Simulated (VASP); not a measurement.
Method: PBEsol GGA, VASP's PBE PAW potentials (set 64) (plane waves; VASP).

The input files of a VASP run:

### POSCAR
```
SnS
1
    0.0000000000     2.8711861476     2.8711861476
    2.8711861476     0.0000000000     2.8711861476
    2.8711861476     2.8711861476     0.0000000000
Sn S
1 1
Direct
  0.5000000000   0.5000000000   0.5000000000
  0.0000000000   0.0000000000   0.0000000000
```

### INCAR
```
SYSTEM = SnS
PREC = Accurate; ENCUT = 400; LREAL = .False.
LASPH = .True.; NBANDS = 42
EDIFF = 1E-7; NELM = 100; ALGO = Normal
LMAXMIX = 4
ISMEAR = 0; SIGMA = 0.01
GGA = PS
LWAVE = .False.; LCHARG = .False.; NEDOS = 1001
LOPTICS = .True.; CSHIFT = 0.1
```

KPOINTS:
```
Automatic mesh
0
Gamma
18 18 18
0 0 0
```

POTCAR, in this order: Sn_d S (PBE.64 set). Program: vasp_std.

The dielectric response may not be converged in the k-mesh; for small gaps it tends to come out too large.

### Question
Estimate the energy per atom (σ→0).

### Answer

The energy per atom (σ→0) is -4.755 eV/atom.

OSZICAR:
```
...
DAV:   8    -0.951013917595E+01    0.60207E-03   -0.30360E-03 18996   0.220E-01    0.712E-02
DAV:   9    -0.951020337636E+01   -0.64200E-04   -0.18076E-04 22458   0.435E-02    0.598E-02
DAV:  10    -0.951022660620E+01   -0.23230E-04   -0.33962E-05 18946   0.191E-02    0.537E-03
DAV:  11    -0.951022780458E+01   -0.11984E-05   -0.26869E-06 20852   0.562E-03    0.319E-03
DAV:  12    -0.951022770026E+01    0.10433E-06   -0.12173E-07 18426   0.107E-03    0.573E-04
DAV:  13    -0.951022767139E+01    0.28871E-07   -0.11729E-08 10300   0.386E-04
   1 F= -.95102277E+01 E0= -.95102277E+01  d E =-.142161E-26
 imaginary and real dielectric function
```

The structure comes from a computed database's SnS entry (Fm-3m); how it stands against other phases isn't given here. It was relaxed first.
